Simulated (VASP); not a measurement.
Computed with PBE GGA, VASP's PBE PAW potentials (set 64) (plane waves; VASP).

Input for VASP

### KPOINTS
```
Automatic mesh
0
Gamma
6 6 1
0 0 0
```

INCAR:
```
ALGO = Normal
DIPOL = 0.5 0.5 0.5
EDIFF = 1E-6
ENCUT = 400
GGA = PE
IDIPOL = 3
ISMEAR = 0
LASPH = T
LCHARG = F
LDIPOL = T
LORBIT = 11
LREAL = F
LVHAR = T
LWAVE = F
NELM = 100
NELMIN = 4
PREC = Normal
SIGMA = 0.05
SYSTEM = NaH(100) slab
```

File POSCAR:
```
NaH(100) slab
24.488640
  0.1393651434   0.0000000000   0.0000000000
  0.0000000000   0.1393651434   0.0000000000
  0.0000000000   0.0000000000   0.9999999854
Na H
4 4
Direct
  0.0000000000   0.5000000000   0.3525669467
  0.5000000000   0.0000000000   0.4506517165
  0.0000000000   0.5000000000   0.5493482835
  0.5000000000   0.0000000000   0.6474330533
  0.0000000000   0.5000000000   0.4506672774
  0.5000000000   0.0000000000   0.3518280298
  0.0000000000   0.5000000000   0.6481719702
  0.5000000000   0.0000000000   0.5493327226
```

POTCAR, in this order: Na_pv H (PBE.64 set). Program: vasp_std. Read from the step before: WAVECAR.

Question: Estimate the energy per atom (σ→0).

Answer: 
```
Quantity                       Result
---------------------  --------------
energy per atom (σ→0)  -2.506 eV/atom
```

### OSZICAR
```
       N       E                     dE             d eps       ncg     rms          rms(c)
DAV:   1    -0.200465042030E+02   -0.20047E+02   -0.29769E-05   420   0.417E-02    0.318E-03
DAV:   2    -0.200465030526E+02    0.11504E-05   -0.70347E-06   385   0.214E-02    0.235E-03
DAV:   3    -0.200465015475E+02    0.15051E-05   -0.62809E-07   342   0.818E-03    0.963E-04
DAV:   4    -0.200465008178E+02    0.72976E-06   -0.13229E-06   360   0.807E-03
   1 F= -.20046501E+02 E0= -.20046501E+02  d E =-.837147E-18
```

The cell is a thin slab with vacuum, built from NaH (rock salt): (100) face.
